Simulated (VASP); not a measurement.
These are LDA (Ceperley-Alder, Perdew-Zunger), VASP's LDA PAW potentials (set 64) (plane waves; VASP) values and carry that method's errors.

VASP ran on this input.

**INCAR**
```
SYSTEM = Rb2O2
PREC = Accurate
ENCUT = 520
EDIFF = 1E-7
NELM = 100
ALGO = Normal
LREAL = .FALSE.
LASPH = .TRUE.
ISMEAR = 0
SIGMA = 0.01
LMAXMIX = 4
LWAVE = .FALSE.
LCHARG = .FALSE.
LOPTICS = .TRUE.
NBANDS = 57
NEDOS = 1001
CSHIFT = 0.1
```

### POSCAR
```
Rb2O2
1
   -2.0405463352     2.9061007364     3.4304092653
    2.0405463352    -2.9061007364     3.4304092653
    2.0405463352     2.9061007364    -3.4304092653
Rb O
2 2
Direct
  0.2547907335   0.2547907335   0.0000000000
  0.7452092665   0.7452092665   0.0000000000
  0.6276270469   0.0000000000   0.6276270469
  0.3723729531   0.0000000000   0.3723729531
```

KPOINTS:
```
Automatic mesh
0
G
 12 12 12
```

POTCAR, in this order: Rb_sv O (LDA.64 set). Program: vasp_std.

Output

**OUTCAR**
```
 ion  position               nearest neighbor table
   1  0.255  0.255  0.000-   3 2.75   4 2.75   3 2.75   4 2.75   4 2.78   3 2.78   2 3.36   2 3.50
                             2 3.55   2 3.55   2 3.55   2 3.55   2 5.29   2 5.29   2 5.37
   2  0.745  0.745  0.000-   3 2.75   4 2.75   3 2.75   4 2.75   3 2.78   4 2.78   1 3.36   1 3.50
                             1 3.55   1 3.55   1 3.55   1 3.55   1 5.29   1 5.29   1 5.37
   3  0.628  0.000  0.628-   4 1.48   1 2.75   2 2.75   2 2.75   1 2.75   2 2.78   1 2.78
   4  0.372  0.000  0.372-   3 1.48   1 2.75   2 2.75   2 2.75   1 2.75   1 2.78   2 2.78
  LATTYP: Found a body centered orthorhombic cell.
 ALAT       =     4.0810926704
 B/A-ratio  =     1.4241777735
 C/A-ratio  =     1.6811229454
 Subroutine PRICEL returns:
 Original cell was already a primitive cell.
 Subroutine GETGRP returns: Found  8 space group operations
The static configuration has the point symmetry D_2h.
The dynamic configuration has the point symmetry D_2h.
 Subroutine INISYM returns: Found  8 space group operations
 Subroutine IBZKPT returns following result:
 Found    280 irreducible k-points:

 Following reciprocal coordinates:
            Coordinates               Weight
  0.000000  0.000000  0.000000      1.000000
  0.083333 -0.000000  0.000000      4.000000
  0.166667 -0.000000  0.000000      4.000000
...
```

File OSZICAR:
```
       N       E                     dE             d eps       ncg     rms          rms(c)
DAV:   1     0.157960153788E+03    0.15796E+03   -0.12184E+04 31920   0.482E+02
DAV:   2    -0.123867051825E+02   -0.17035E+03   -0.16160E+03 38007   0.151E+02
DAV:   3    -0.207375354416E+02   -0.83508E+01   -0.81216E+01 45707   0.268E+01
DAV:   4    -0.213157526830E+02   -0.57822E+00   -0.57748E+00 40039   0.471E+00
DAV:   5    -0.213237058823E+02   -0.79532E-02   -0.79529E-02 40836   0.679E-01    0.108E+01
DAV:   6    -0.182803782938E+02    0.30433E+01   -0.14601E+00 34704   0.770E+00    0.766E+00
DAV:   7    -0.180564726231E+02    0.22391E+00   -0.33211E-01 39527   0.173E+00    0.331E+00
DAV:   8    -0.179497864626E+02    0.10669E+00   -0.95833E-02 36557   0.100E+00    0.899E-01
DAV:   9    -0.179447993657E+02    0.49871E-02   -0.10510E-02 39568   0.330E-01    0.273E-01
DAV:  10    -0.179456422604E+02   -0.84289E-03   -0.15333E-03 35728   0.138E-01    0.928E-02
DAV:  11    -0.179457892709E+02   -0.14701E-03   -0.45232E-04 36838   0.860E-02    0.558E-02
DAV:  12    -0.179457237941E+02    0.65477E-04   -0.11356E-04 36762   0.354E-02    0.961E-03
DAV:  13    -0.179457270485E+02   -0.32544E-05   -0.72679E-06 37275   0.801E-03    0.599E-03
DAV:  14    -0.179457272513E+02   -0.20278E-06   -0.12756E-06 37698   0.448E-03    0.256E-03
DAV:  15    -0.179457271145E+02    0.13681E-06   -0.37313E-07 37188   0.216E-03    0.118E-03
DAV:  16    -0.179457271077E+02    0.67366E-08   -0.23018E-08 25884   0.531E-04
   1 F= -.17945727E+02 E0= -.17945727E+02  d E =-.276624E-12
 imaginary and real dielectric function
```

**OUTCAR**
```
------------------------ aborting loop because EDIFF is reached ----------------------------------------
  FORCE on cell =-STRESS in cart. coord.  units (eV):
  Direction    XX          YY          ZZ          XY          YZ          ZX
  --------------------------------------------------------------------------------------
  Total       -0.0453773     -0.0198941     -0.0518763      0.0000000      0.0000000      0.0000000
  in kB       -0.8934835     -0.3917173     -1.0214493      0.0000000      0.0000000      0.0000000
  external PRESSURE =      -0.7688833 kB  Pullay stress =       0.0000000 kB
  volume of cell :       81.37
      direct lattice vectors                 reciprocal lattice vectors
    -2.040546335  2.906100736  3.430409265     0.000000000  0.172051847  0.145755203
     2.040546335 -2.906100736  3.430409265     0.245032417  0.000000000  0.145755203
     2.040546335  2.906100736 -3.430409265     0.245032417  0.172051847  0.000000000
  FREE ENERGIE OF THE ION-ELECTRON SYSTEM (eV)
  ---------------------------------------------------
  free  energy   TOTEN  =       -17.9457271077 eV

  energy  without entropy=      -17.9457271077  energy(sigma->0) =      -17.94572711

 plasma frequency squared (from intraband transitions) (eV^2)
  --------------------------------------------------------------------------------------
       0.000      -0.000       0.000
      -0.000       0.000       0.000
       0.000       0.000       0.000

 plasma frequency squared (from interband transitions, int dw w eps(2)(w)) (eV^2)
  --------------------------------------------------------------------------------------
     383.109       0.000       0.000      -0.000       0.000       0.000
       0.000       0.000     397.082       0.000       0.000       0.000
       0.000       0.000       0.000       0.000     382.746       0.000
```
(Selected blocks of OUTCAR.)

The dielectric response may not be converged in the k-mesh; for small gaps it tends to come out too large.

The structure comes from a computed database's Rb2O2 entry (Immm); how it stands against other phases isn't given here. It was relaxed first, which changed the volume by -8 %.
